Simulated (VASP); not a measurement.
All values below come from r2SCAN meta-GGA, VASP's PBE PAW potentials (set 64) (plane waves; VASP).

Input for VASP

File KPOINTS:
```
Automatic mesh
0
Gamma
18 18 6
0 0 0
```

**POSCAR**
```
C
2.4571370
  0.5000000333  -0.8660252614   0.0000000000
  0.5000000333   0.8660252614   0.0000000000
  0.0000000000   0.0000000000   2.8315990633
C
4
Direct
  0.0000000000   0.0000000000   0.2500000000
  0.0000000000   0.0000000000   0.7500000000
  0.3333330000   0.6666670000   0.2500000000
  0.6666670000   0.3333330000   0.7500000000
```

**INCAR**
```
SYSTEM = C
PREC = Accurate
ENCUT = 520
EDIFF = 1E-7
NELM = 100
ALGO = Normal
LREAL = .FALSE.
LASPH = .TRUE.
ISMEAR = 0
SIGMA = 0.01
METAGGA = R2SCAN
LMIXTAU = .TRUE.
LWAVE = .FALSE.
LCHARG = .FALSE.
LOPTICS = .TRUE.
LPEAD = .TRUE.
NBANDS = 36
NEDOS = 1001
CSHIFT = 0.1
```

POTCAR, in this order: C (PBE.64 set). Program: vasp_std.

What VASP printed:

**OSZICAR**
```
       N       E                     dE             d eps       ncg     rms          rms(c)
DAV:   1     0.293348421685E+02    0.29335E+02   -0.65041E+03 10656   0.419E+02
DAV:   2    -0.436830108841E+02   -0.73018E+02   -0.68897E+02 13200   0.126E+02
DAV:   3    -0.455275692279E+02   -0.18446E+01   -0.18225E+01 12720   0.158E+01
DAV:   4    -0.455332204188E+02   -0.56512E-02   -0.56506E-02 12432   0.985E-01
DAV:   5    -0.455332358101E+02   -0.15391E-04   -0.15391E-04 12504   0.511E-02    0.828E+00
DAV:   6    -0.416053081660E+02    0.39279E+01   -0.52994E-01 11616   0.357E+00    0.615E+00
DAV:   7    -0.379821335683E+02    0.36232E+01   -0.29442E-01 11976   0.246E+00    0.129E+00
DAV:   8    -0.395012396151E+02   -0.15191E+01   -0.34475E-01 10920   0.297E+00    0.115E+00
DAV:   9    -0.401864311801E+02   -0.68519E+00   -0.45792E-02 10860   0.112E+00    0.732E-01
DAV:  10    -0.399898680178E+02    0.19656E+00   -0.12972E-02 11040   0.579E-01    0.604E-01
DAV:  11    -0.395850755741E+02    0.40479E+00   -0.23317E-02 11296   0.707E-01    0.225E-01
DAV:  12    -0.395532065301E+02    0.31869E-01   -0.37770E-02 11688   0.954E-01    0.192E-01
DAV:  13    -0.394727080731E+02    0.80498E-01   -0.21110E-02 11396   0.644E-01    0.205E-01
DAV:  14    -0.396494465470E+02   -0.17674E+00   -0.39418E-02 10904   0.792E-01    0.146E-01
DAV:  15    -0.397361046769E+02   -0.86658E-01   -0.11417E-02 11956   0.503E-01    0.100E-01
DAV:  16    -0.397339158106E+02    0.21889E-02   -0.94268E-04 11460   0.153E-01    0.740E-02
DAV:  17    -0.397501558448E+02   -0.16240E-01   -0.50819E-03 11224   0.315E-01    0.359E-02
DAV:  18    -0.397502701649E+02   -0.11432E-03   -0.61330E-05 12824   0.327E-02    0.298E-02
DAV:  19    -0.397502463136E+02    0.23851E-04   -0.49972E-06 11816   0.107E-02    0.241E-02
DAV:  20    -0.397502596978E+02   -0.13384E-04   -0.15039E-06 12240   0.545E-03    0.227E-02
DAV:  21    -0.397502643951E+02   -0.46974E-05   -0.70941E-08 12132   0.111E-03    0.224E-02
DAV:  22    -0.397504064414E+02   -0.14205E-03   -0.43747E-05 11256   0.272E-02    0.134E-02
DAV:  23    -0.397504085503E+02   -0.21089E-05   -0.52142E-06 12524   0.106E-02    0.708E-03
DAV:  24    -0.397504057578E+02    0.27925E-05   -0.17548E-06 11332   0.777E-03    0.563E-03
DAV:  25    -0.397504066854E+02   -0.92759E-06   -0.57998E-06 10964   0.113E-02    0.334E-03
DAV:  26    -0.397504098774E+02   -0.31920E-05   -0.83879E-07 10988   0.372E-03    0.258E-03
DAV:  27    -0.397504087831E+02    0.10943E-05   -0.32582E-07 11464   0.251E-03    0.274E-03
DAV:  28    -0.397504102207E+02   -0.14376E-05   -0.33400E-07 11112   0.266E-03    0.159E-03
DAV:  29    -0.397504100554E+02    0.16530E-06   -0.95191E-08 12112   0.159E-03    0.419E-04
DAV:  30    -0.397504102206E+02   -0.16519E-06   -0.40740E-08 10528   0.901E-04    0.246E-04
DAV:  31    -0.397504102416E+02   -0.20918E-07   -0.26401E-09  8884   0.251E-04
   1 F= -.39750410E+02 E0= -.39750386E+02  d E =-.493450E-04
 imaginary and real dielectric function
```

File OUTCAR:
```
------------------------ aborting loop because EDIFF is reached ----------------------------------------
  FORCE on cell =-STRESS in cart. coord.  units (eV):
  Direction    XX          YY          ZZ          XY          YZ          ZX
  --------------------------------------------------------------------------------------
  Total        0.0830602      0.0830602      0.0479400      0.0000000      0.0000000      0.0000000
  in kB        3.6580805      3.6580788      2.1113417      0.0000000      0.0000000      0.0000000
  external PRESSURE =       3.1425003 kB  Pullay stress =       0.0000000 kB
  volume of cell :       36.38
      direct lattice vectors                 reciprocal lattice vectors
     1.228568582 -2.127942713  0.000000000     0.406977687 -0.234968732  0.000000000
     1.228568582  2.127942713  0.000000000     0.406977687  0.234968732  0.000000000
     0.000000000  0.000000000  6.957626828     0.000000000  0.000000000  0.143727168
 POSITION                                       TOTAL-FORCE (eV/Angst)
 -----------------------------------------------------------------------------------
      0.00000      0.00000      1.73941        -0.000000     -0.000000     -0.000000
      0.00000      0.00000      5.21822         0.000000      0.000000     -0.000000
      1.22857      0.70932      1.73941         0.000000     -0.000000      0.000000
      1.22857     -0.70932      5.21822         0.000000      0.000000      0.000000
 -----------------------------------------------------------------------------------
    total drift:                               -0.000000     -0.000000      0.000000
  FREE ENERGIE OF THE ION-ELECTRON SYSTEM (eV)
  ---------------------------------------------------
  free  energy   TOTEN  =       -39.7504102416 eV

  energy  without entropy=      -39.7503608965  energy(sigma->0) =      -39.75038557

 plasma frequency squared (from intraband transitions) (eV^2)
  --------------------------------------------------------------------------------------
       0.000       0.000       0.000
       0.000       0.000       0.000
       0.000       0.000       0.000

 plasma frequency squared (from interband transitions, int dw w eps(2)(w)) (eV^2)
  --------------------------------------------------------------------------------------
       0.000       0.000       0.000       0.000       0.000       0.000
       0.000       0.000       0.000       0.000       0.000       0.000
       0.000       0.000       0.000       0.000       0.000       0.000
```
(Selected blocks of OUTCAR.)

The optical part of this run failed: the zero plasma frequencies, and a dielectric tensor of exactly 1, are no properties of graphite, which is a semimetal and absorbs light. LPEAD is meant for systems with a gap. The total energy, forces and stress come from the converged SCF cycle and don't rest on the optical part.

The compound is C in the graphite structure. It was relaxed first.
